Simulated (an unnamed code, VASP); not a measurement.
One calculation of TiAg (an interface model), two programs

```
Ti Ag
1.0
     2.92394    0.00000    0.00000
    -1.46197    2.53221    0.00000
     0.00000    0.00000   28.38218
Ti Ag
4 4
Direct
  0.33333 0.66667 0.21140
  0.66667 0.33333 0.28655
  0.33333 0.66667 0.37259
  0.66667 0.33333 0.45027
  0.00000 0.00000 0.53234
  0.66667 0.33333 0.61524
  0.33333 0.66667 0.69616
  0.00000 0.00000 0.77729
```

The cell was built by a generator and needn't be a form met in nature.

Alike in both runs: functional r2SCAN; dispersion rVV10; k mesh 10 × 10 × 1; occupations methfessel-paxton of order 1, width 0.1 eV; no spin polarisation.

The unnamed code relaxed the structure, and its values are those at the end. VASP's run is a single point on that final structure, the one shown.

|  | VASP | unnamed code |
| --- | --- | --- |
| version | VASP 6.6.1 | unnamed code |
| potentials or method | VASP PAW PBE potentials, release 64 (Ti_sv, Ag) | scalar-relativistic, plane waves, PAW |
| plane-wave cutoff (eV) | 520 | 500 |
| valence electrons in the cell | 92 | 124 |

|  | VASP | unnamed code | unnamed code less VASP |
| --- | --- | --- | --- |
| gap on the k mesh at the Fermi level (eV) | none | none | - |
| rms of the force components (eV/Å) | 0.027 | 0.017 | -0.0103 |

A gap of «none» marks a metal or a gap that the smearing closes. The two sets of potentials don't hold the same shells in valence. The unnamed code warned: «structure_snapped_to_symmetry».

Caveats: the PAW data sets were made with another functional, which shifts forces and pressure a little (VASP).

Cost of the runs:

|  | unnamed code | VASP |
| --- | --- | --- |
| wall time | 203 s | not given |
| run on | 2 threads | 1 core |
| processor | Intel Xeon Platinum 8259CL (Skylake/Cascade Lake) | Intel Xeon Platinum 8375C (Ice Lake) |
| launch command | `dft run input.yaml --threads 2 --pin off --max-ram 5120MiB --backend cpu --events-out ev --progress --plain --runs-dir out` | `mpirun -np 1 vasp_std > vasp.out` |

Each run was timed once on a shared host, so it is rough. The unnamed code's time covers its whole relaxation, of 4 steps. The unnamed code was a development build.
